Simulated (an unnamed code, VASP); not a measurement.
# Cross-check of SnTeS between VASP and the unnamed code, part 2 of 2

Aim: how closely do two programs agree when they are given the same cell, functional and k mesh? Of the first pair: The structure shown is the start of the unnamed-code relaxation below; VASP solves that cell, so the two are compared at the walk's first step.

VASP 6.6.1 and the unnamed code.

So far. Step 3 (VASP: single point, LDA, start cell, pair 1): The run ends at a pressure of 1.06 GPa, with forces up to 2.6 eV/Å. Step 6 (VASP: single point, LDA, relaxed cell, pair 2): The run ends at a pressure of 0.01 GPa, with forces up to 0.030 eV/Å.

### 8. The unnamed code: relaxation, LDA

Level of this step: the unnamed code beside VASP: Kohn-Sham DFT, plane waves, LDA (unnamed code).

The two programs are compared at the cell with which this relaxation starts, whose forces are those of its first step.

The structure compared here is the start of the unnamed-code relaxation; VASP solves that cell, so the two are compared at the walk's first step.

input.yaml reads:

```yaml
crystal:
  lattice:
    - [3.7967636539, 0.0, 0.0]
    - [-1.8983818269, 3.2880937764, 0.0]
    - [0.0, 0.0, 30.0]
  atoms:
    - { symbol: Sn, position: [0.0, 0.0, 0.3374487422] }
    - { symbol: S, position: [0.3333333333, 0.6666666667, 0.384295354] }
    - { symbol: Te, position: [0.6666666667, 0.3333333333, 0.2749225705] }
  periodic: [true, true, false]
kpoints:
  mp_grid: { grid: [12, 12, 1] }
hamiltonian:
  xc: lda
scf:
  occupations: { method: gaussian, width: 0.1 }
output:
  forces: true
  stress: true
  eigenvalues: true
  write_density: true
  write_potential: true
  elf: true
  volumetric_format: npy
relax:
  adjacent_minimum: "off"
  f_tol: 0.005
  max_steps: 80
  cell: { stress_2d_tol: 0.02 }
```

On the command line:

```
$ dft run input.yaml --threads 8 --pin off --max-ram 14336MiB --backend cpu --events-out ev --progress --plain --runs-dir out
```

Numbers of over 12 decimals in the logs are rounded to 6 here.

Log:

```text
[...]
Crystal: 3 atoms, lattice volume = 374.523 Å³
Basis set: ecut = 420 eV, 7301 PW (Γ)
Bands: 22, of which v1, the nominal top of the filled ones, is band 18 counted from 1 (17 counted from 0)
Symmetry: 6 space group operations
[...]
k-points: 19 of 144 (time reversal used)
[...]
° read free of the cell's end (the report's vacuum.weakly_bound_levels)
--- Relaxed structure (4 steps of the walk, 4 accepted, 1 SCFs on fresh bases) ---
[...]
cell:  # Å, volume = 373.2801 Å³
    - [3.790456, -2.8819448713003798e-11, 0]
    - [-1.895228, 3.282631, 0]
    - [0, 0, 30.0]
  atoms:
    - { symbol: Sn, position: [0, 0, 0.337543] }
    - { symbol: S, position: [0.333333, 0.666667, 0.384469] }
    - { symbol: Te, position: [0.666667, 0.333333, 0.274655] }
[key lines of the parts left out:]
SCF converged after 6 iterations
Free energy (F): -13576.564249 eV
Fermi energy:    -5.282772 eV
P = ½ c Tr σ = -0.0083 N/m
```

Wall time 13 s (8 threads of Arm Neoverse V2, shared host).

### 9. VASP: single point, LDA, start cell, pair 3

The same cell, functional (in two slightly different forms), mesh and smearing now go to VASP, with its own data sets.

INCAR reads:

```
SYSTEM = SnTeS
PREC = Accurate
ENCUT = 400
EDIFF = 1E-06
NELM = 120
ISMEAR = 0
SIGMA = 0.1
LREAL = .FALSE.
ALGO = Normal
GGA = CA
NBANDS = 19
LORBIT = 11
LWAVE = .FALSE.
LCHARG = .FALSE.
ISIF = 2
LDIPOL = .TRUE.
IDIPOL = 3
DIPOL = 0.5 0.5 0.332
LVHAR = .TRUE.
LASPH = .TRUE.
GGA_COMPAT = .FALSE.
NELMDL = -8
KPAR = 2
```

POSCAR reads:

```
SnTeS
1.0
    3.7967640000      0.0000000000      0.0000000000
   -1.8983820000      3.2880940000      0.0000000000
    0.0000000000      0.0000000000     30.0000000000
Sn S Te
1 1 1
Direct
    0.0000000000      0.0000000000      0.3374487333
    0.3333333840      0.6666667680      0.3842953667
    0.6666666160      0.3333332320      0.2749225667
```

KPOINTS reads:

```
Automatic mesh
0
Gamma
12 12 1
0 0 0
```

PAW data sets: Sn_d, S and Te (LDA family, release 64).

On the command line:

```
$ mpirun -np 2 vasp_std
```

Log:

```text
[... set-up lines as in an earlier step ...]
 entering main loop
       N       E                     dE             d eps       ncg     rms          rms(c)
DAV:   1     0.160329196264E+03    0.16033E+03   -0.93454E+03   866   0.840E+02
DAV:   2     0.439702203405E+01   -0.15593E+03   -0.15276E+03   966   0.209E+02
DAV:   3    -0.131090028834E+02   -0.17506E+02   -0.17373E+02   966   0.831E+01
DAV:   4    -0.136039244684E+02   -0.49492E+00   -0.49409E+00  1026   0.167E+01
[...]
DAV:  26    -0.132763225240E+02   -0.23938E-05   -0.12332E-07   726   0.133E-03    0.153E-03
DAV:  27    -0.132763235880E+02   -0.10640E-05   -0.23573E-08   750   0.625E-04    0.144E-03
DAV:  28    -0.132763239815E+02   -0.39354E-06   -0.11581E-08   690   0.467E-04
   1 F= -.13276324E+02 E0= -.13272956E+02  d E =-.673612E-02
```

Parts of OUTCAR (step 9):

```text
  Total       -0.0100284     -0.0100284      0.1070996      0.0000000      0.0000000     -0.0000000
  in kB       -0.0429008     -0.0429008      0.4581624      0.0000000      0.0000000     -0.0000000
  external PRESSURE =       0.1241203 kB  Pullay stress =       0.0000000 kB

 POSITION                                       TOTAL-FORCE (eV/Angst)
 -----------------------------------------------------------------------------------
      0.00000      0.00000     10.12346        -0.000000      0.000000      0.029375
      0.00000      2.19206     11.52886         0.000000      0.000000      0.022876
      1.89838      1.09603      8.24768        -0.000000      0.000000     -0.052251
 -----------------------------------------------------------------------------------
    total drift:                               -0.000000     -0.000072     -0.002388

  FREE ENERGIE OF THE ION-ELECTRON SYSTEM (eV)
  ---------------------------------------------------
  free  energy   TOTEN  =       -13.2763239815 eV

  energy  without entropy=      -13.2695878629  energy(sigma->0) =      -13.27295592

[... 3 further parts left out ...]
[key lines of the parts left out:]
E-fermi :  -2.8627
```

The run ends at a pressure of 0.01 GPa, with forces up to 0.052 eV/Å.

### 10. Side by side

What differs besides the data sets and the points named for the pairs above, as far as they apply: the data sets hold 36 valence electrons in the unnamed code (on its default PAW (the set named soft_2) files) and 26 in VASP; the cutoff is 420 eV in the unnamed code and 400 eV in VASP. Total energies have different zeros and are not compared.

Forces (eV/Å; atoms numbered as in POSCAR):

```tsv
atom	unnamed code x, y, z	VASP x, y, z
Sn1	0.000, 0.000, 0.022	0.000, 0.000, 0.029
S2	0.000, 0.000, 0.013	0.000, 0.000, 0.023
Te3	0.000, 0.000, -0.034	0.000, 0.000, -0.052
```

The forces differ by 7.4 meV/Å r.m.s., which is 34.5 % of the r.m.s. force of 0.021 eV/Å (both taken over all components). Where the cell holds vacuum, a pressure given here is an average over it and none of the material.

### 11. Outcome

```json
{
 "r.m.s. force difference (single point, LDA, start cell, pair 1)": "2.4 % of the r.m.s. force",
 "r.m.s. force difference (single point, LDA, relaxed cell, pair 2)": "11 meV/Å",
 "r.m.s. force difference (single point, LDA, start cell, pair 3)": "7.4 meV/Å"
}
```

In words: The r.m.s. force difference is 11 meV/Å (single point, LDA, relaxed cell, pair 2), within the 12 meV/Å picked in this series as the mark of a large difference. The data sets hold unlike numbers of valence electrons (36 in the unnamed code and 26 in VASP), so part of the differences may come from the potentials. 2 further pairs of this series are not shown here. Such differences can come from data sets, numerical settings and the points named under the comparisons, not from the functional's error against experiment.

[Lines on the potential files, build, host, timing and source positions are cut from VASP's logs without a mark.]

[Logs are printed without paths, hosts, clocks, repeated set-up lines and the standing remarks that a program may print on its own settings, such as how far it seeks lower states.]

[Hosts, paths, dates, database ids (printed as entryN), source tags and the programs' standing remarks are cut or masked in the printed files.]

[VASP runs that did not converge can be left out without a line of their own.]
